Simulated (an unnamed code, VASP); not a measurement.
# SiTe2 in two plane-wave programs, part 2 of 2

One calculation is typed for both programs; each brings its own data sets. How far apart do they land? The cell is taken from a series of runs on this material, whose earlier steps may have relaxed, scaled, displaced or heated it; both programs get it as it stands.

VASP 6.6.1 and the unnamed code.

So far: Starting point; VASP: zone-centre phonons, PBE.

## 3. The unnamed code: zone-centre phonons, PBE

Level of this step: the unnamed code beside VASP: Kohn-Sham DFT, plane waves, PBE (unnamed code).

The unnamed code runs on its PAW soft_1 files.

The same cell, functional, mesh and smearing now go to the unnamed code, which takes its cutoff from its data sets.

input.yaml reads:

```yaml
crystal:
  lattice:
    - [3.756943302, 0.0, 0.0]
    - [-1.878471651, 3.0986746096, 0.0]
    - [0.0, 0.0, 31.0]
  atoms:
    - { symbol: Si, position: [0.3297104574, 0.6594209148, 0.3225806452] }
    - { symbol: Te, position: [0.6684781047, 0.3369562093, 0.3831298234] }
    - { symbol: Te, position: [0.6684781047, 0.3369562093, 0.262031467] }
  periodic: [true, true, false]
kpoints:
  mp_grid: { grid: [15, 15, 1] }
hamiltonian:
  xc: pbe
  pseudopotentials: { kind: paw, paw: { folder: soft_1 } }
scf:
  occupations: { method: methfessel_paxton, width: 0.2 }
output:
  eigenvalues: true
phonons:
  method: dfpt
```

Command:

```sh
$ dft run input.yaml --threads 4 --pin off --max-ram 16384MiB --backend cpu --events-out ev --progress --plain --runs-dir out
```

Numbers of over 12 decimals in the logs are rounded to 6 here.

Log:

```text
Warning: crystal.symmetry: narrowed to the stabiliser of the run's FFT grids — unitary ops 4 → 2. A phonons.method: dfpt run fills in the rows of the dynamical matrix that it does not solve by its symmetry operations, which is exact only for operations that map its FFT grids onto themselves: filled in by any other, the frequencies could depend on the order in which like atoms are typed, or, by more than the grids' own error, on where the crystal sits among the grids' points. Excluded: 2 operations. The run can therefore solve more perturbations, solve them on more k-points, or both, and cost more. [rest of the remark cut]
Engine: dft, aarch64-unknown-linux-gnu
Pseudopotentials: kind: paw
Pseudopotential: Si, paw, valence charge 4, recommended cutoff 420 eV (normal), soft_1/Si.paw
Pseudopotential: Te, paw, valence charge 16, recommended cutoff 420 eV (normal), soft_1/Te.paw
Functional definition: PBE
  parameter kappa = 0.804
  parameter beta = 0.066725
  exchange = pbe_x(kappa = kappa, mu = beta*pi^2/3)
  correlation = pbe_c(beta = beta)
Crystal: 3 atoms, lattice volume = 360.888 Å³
Basis set: ecut = 420 eV, 6991 PW (Γ), exchange–correlation on 54×54×432 points (8 copies of the dense FFT grid, shifted against one another)
Bands: 22, of which v1, the nominal top of the filled ones, is band 18 counted from 1 (17 counted from 0)
Symmetry: 4 space group operations
k-points: 64 of 225 (irreducible under 2 space group operations, time reversal used)
Non-local potential: Si, projectors of the file, l = 0: 2, l = 1: 2, l = 2: 1
Non-local potential: Te, projectors of the file, l = 0: 2, l = 1: 2, l = 2: 2, l = 3: 1
PAW form: soft (Blöchl's): semilocal exchange-correlation on the pseudo side does not see the compensation charge
PAW one-centre angular grid: Si, 110 points (default); XC on 64 Gauss nodes
PAW one-centre angular grid: Te, 590 points (default); XC on 64 Gauss nodes
Initial density: superposition of atomic densities (neutral atoms: chi_scale 0, normalization atom)
Initial wavefunctions: pseudopotential atomic-orbital guess
Functional: x = pbe(κ = 0.804, μ = 0.219515), c = pbe(β = 0.066725)
iter 1 solved again at ethr=1.28e-3 eV; its pass at ethr=3.10e-3 eV (dr2=4.61e-1 eV) is discarded
SCF iter   1: F=—  HF=-14595.074679 eV  |F-HF|=—  |Δ(HF+E_count)|=         —  Δρ=8.29e-3  dr2=4.76e-1  ethr=1.28e-3  ⟨swp⟩=1.7  Hψ=13055  notcnv=0
preconditioner: auto → LDOS  [metal: Δε(μ)=0.042 eV  Ē_g=7.802 eV  σ=0.200 eV  W_gap=0.17  n_scr=18 (ndim 8)  ℏωp=7.8 eV  f_vac=0.734  D(μ)=1.71/eV (n_scr^D=8)  β→1.0]
SCF iter   2: F=—  HF=-14595.012316 eV  |F-HF|=—  |Δ(HF+E_count)|=   6.24e-2  S|Δr|=    0.00e0  Δρ=2.59e-3  dr2=8.89e-2  ethr=1.28e-3  ⟨swp⟩=3.5  Hψ=2870  notcnv=0  defer=1
SCF iter   3: F=—  HF=-14595.001249 eV  |F-HF|=—  |Δ(HF+E_count)|=   1.11e-2  S|Δr|=    0.00e0  Δρ=1.16e-3  dr2=1.20e-2  ethr=2.47e-4  ⟨swp⟩=3.8  Hψ=3640  notcnv=0  defer=5
SCF iter   4: F=—  HF=-14594.998792 eV  |F-HF|=—  |Δ(HF+E_count)|=   2.46e-3  S|Δr|=    0.00e0  Δρ=1.61e-4  dr2=2.61e-4  ethr=3.33e-5  ⟨swp⟩=3.7  Hψ=3223  notcnv=0  defer=6
SCF iter   5: F=—  HF=-14594.998785 eV  |F-HF|=—  |Δ(HF+E_count)|=   6.90e-6  S|Δr|=    0.00e0  Δρ=4.52e-5  dr2=1.68e-5  ethr=7.25e-7  ⟨swp⟩=3.6  Hψ=2944  notcnv=0  defer=6
SCF iter   6: F=—  HF=-14594.998785 eV  |F-HF|=—  |Δ(HF+E_count)|=   2.07e-7  S|Δr|=    0.00e0  Δρ=8.65e-6  dr2=3.29e-7  ethr=4.68e-8  ⟨swp⟩=3.7  Hψ=3296  notcnv=0  defer=6
SCF iter   7: F=—  HF=-14594.998831 eV  |F-HF|=—  |Δ(HF+E_count)|=   4.65e-5  S|Δr|=    0.00e0  Δρ=2.50e-6  dr2=2.36e-8  ethr=9.14e-10  ⟨swp⟩=3.0  Hψ=2975  notcnv=0  defer=6
SCF iter   8: F=—  HF=-14594.998831 eV  |F-HF|=—  |Δ(HF+E_count)|=   5.04e-8  S|Δr|=    0.00e0  Δρ=9.50e-7  dr2=3.36e-9  ethr=6.57e-11  ⟨swp⟩=3.1  Hψ=3064  notcnv=0  defer=6
SCF iter   9: F=—  HF=-14594.998831 eV  |F-HF|=—  |Δ(HF+E_count)|=   2.92e-9  S|Δr|=    0.00e0  Δρ=2.43e-7  dr2=1.94e-10  ethr=9.32e-12  ⟨swp⟩=3.1  Hψ=3010  notcnv=0  defer=6
SCF iter  10: F=—  HF=-14594.998832 eV  |F-HF|=—  |Δ(HF+E_count)|=   1.38e-9  S|Δr|=    0.00e0  Δρ=5.92e-8  dr2=1.46e-11  ethr=1.00e-12  ⟨swp⟩=3.6  Hψ=3319  notcnv=0  defer=6
SCF iter  11: F=-14594.998832 eV  HF=-14594.998832 eV  |F-HF|=2.73e-11  |Δ(HF+E_count)|=  1.49e-10  S|Δr|=    0.00e0  Δρ=1.19e-8  dr2=5.87e-13  ethr=1.00e-12  ⟨swp⟩=14.8  Hψ=10730  notcnv=0
SCF 1 converged in 11 iterations: F = -14594.998832 eV  dr2 = 5.87e-13
  greatest PAW one-centre occupation: 0.998 electrons in one spin orbital (limit 2), on the Te atom at site 2 (counted from 0), in its partial waves of l = 2
DFPT response loops at Γ: preconditioner auto → none (partly filled bands, converged f_vac=0.737); β = 0.50; Broyden in place of MSR1
SCF converged after 11 iterations
Stability not checked: this state was not tested for a lower state beside it, because cold or Methfessel-Paxton smearing, or corrected tetrahedra, fill the levels in a way that the test cannot read (fill_not_monotonic; see scf.lower_state_search)
Free energy (F): -14594.998832 eV
Harris-Foulkes:  -14594.998832 eV  (|F-HF|=2.73e-11)
Internal energy: -14595.004616 eV  (E = F + TS)
E sigma→0 (E₀):  -14595.000278 eV
Entropy (-TS):   0.005784 eV (1.928 meV/atom)
Fermi energy:    -5.055798 eV
--- Per-component energies (eV) ---
  E_band       = -993.959890
  E_kinetic    = 381.477168
  E_local      = -60055.262440  (includes V_loc(G=0)·N_el)
  E_nonlocal   = 152.185558
  E_hartree    = 29783.144540
  E_xc         = -300.166701
  E_vxc        = -249.805574  (∫ρ·V_xc dr)
  E_paw        = -9850.946050  (= ΣΔE_a)
  E_vpaw       = -788.843934  (= ΣTr[D̂ρ^β])
  E_aug_tail   = 0.000217  (compensation charges beyond the density's cutoff)
  E_ewald      = 25294.563091
  E_smearing   = 0.005784  (= −TS)
  E_closure    = 0.000000  (closes the sum)
  Σ components = -14594.998832   (vs F -14594.998832, Δ=0.00e0)
--- Band table (eV; the first three rows and the last of 64) ---
  k-point 0: bands = [... 14 lower, -5.0041, -4.5804, -3.9110, -3.7698, -3.4238, -1.8674 (-1.8674°), -1.5648, -1.0082]
  k-point 1: bands = [... 14 lower, -5.2920, -5.1692, -3.9009, -3.8823, -3.5566, -1.7780 (-1.7780°), -1.7126, -0.8378]
  k-point 2: bands = [... 14 lower, -6.4048, -5.5561, -4.9058, -4.1718, -3.4821, -2.0879, -1.3996, -0.6155]
  k-point 63: bands = [... 14 lower, -8.8111, -8.3329, -6.7374, -5.8223, -4.7444, -2.7046, -0.7982, -0.6377]
  ° read free of the cell's end (the report's vacuum.weakly_bound_levels)
--- Phonons (Γ-DFPT): 9 representative perturbations + reference, on 64 of 225 k-points (Σ response iterations 33) ---
  ASR residual: 2.128e-5 → 0.000e0 eV/Å²; symmetrization residual: 7.072e-6 eV/Å²
  The last average, over the group as it would stand without the narrowing to the FFT grids, took up to 3.449e-6 eV/Å² of the zone centre's force constants
  ASR residual per site (eV/Å²): 2.13e-5 1.55e-5 9.42e-6
  Γ frequencies (cm⁻¹): 0.00 0.00 0.00 39.46 39.81 112.82 113.01 152.77 154.31
  non-analytic LO–TO correction: not included (Born effective charges unavailable; polar crystals: no LO–TO splitting at Γ)
```

Elapsed: 2.1 min, on 4 threads of Arm Neoverse V2, shared host; peak memory 1.9 GiB.

## 4. Side by side

Known differences besides the potentials themselves: the unnamed code cuts the interaction across the vacuum, VASP repeats the sheet without a dipole correction; the data sets hold 36 valence electrons in the unnamed code (on its PAW soft_1 files) and 16 in VASP; the cutoff is 420 eV in the unnamed code and 500 eV in VASP. Total energies have different zeros and are not compared.

Compared:

| quantity | unnamed code | VASP | difference |
| --- | --- | --- | --- |
| optical mode 1 (cm⁻¹) | 39.5 | 41.5 | -2.0 |
| optical mode 2 (cm⁻¹) | 39.8 | 43.6 | -3.8 |
| optical mode 3 (cm⁻¹) | 112.8 | 113.4 | -0.47 % |
| optical mode 4 (cm⁻¹) | 113.0 | 116.7 | -3.18 % |
| optical mode 5 (cm⁻¹) | 152.8 | 154.5 | -1.11 % |
| optical mode 6 (cm⁻¹) | 154.3 | 155.8 | -0.95 % |

Modes are paired by rising frequency, not by their patterns, so a pair may set unlike modes beside each other; they are those without the splitting of longitudinal modes. Where the cell holds vacuum, a pressure given here is an average over it and none of the material.

## 5. What came out

* r.m.s. difference of the optical zone-centre modes, each program's sorted by frequency (zone-centre phonons, PBE): 2.5 cm⁻¹
* difference in optical mode 4 (zone-centre phonons, PBE): -3.2 %

**Reading.** The r.m.s. difference of the optical zone-centre modes, each program's sorted by frequency is 2.5 cm⁻¹ (zone-centre phonons, PBE). The data sets hold unlike numbers of valence electrons (36 in the unnamed code and 16 in VASP), so part of the differences may come from the potentials. Among the rows given in per cent, the largest difference of the zone-centre phonons, PBE pair is in optical mode 4, -3.2 %. Such differences can come from data sets, numerical settings and the points named under the comparisons, not from the functional's error against experiment.

[Lines on the potential files, build, host, timing and source positions are cut from VASP's logs without a mark.]

[Logs are printed without paths, hosts, clocks, repeated set-up lines and the standing remarks that a program may print on its own settings, such as how far it seeks lower states.]

[Hosts, paths, dates, database ids (printed as entryN), source tags and the programs' standing remarks are cut or masked in the printed files.]

[VASP runs that did not converge can be left out without a line of their own.]
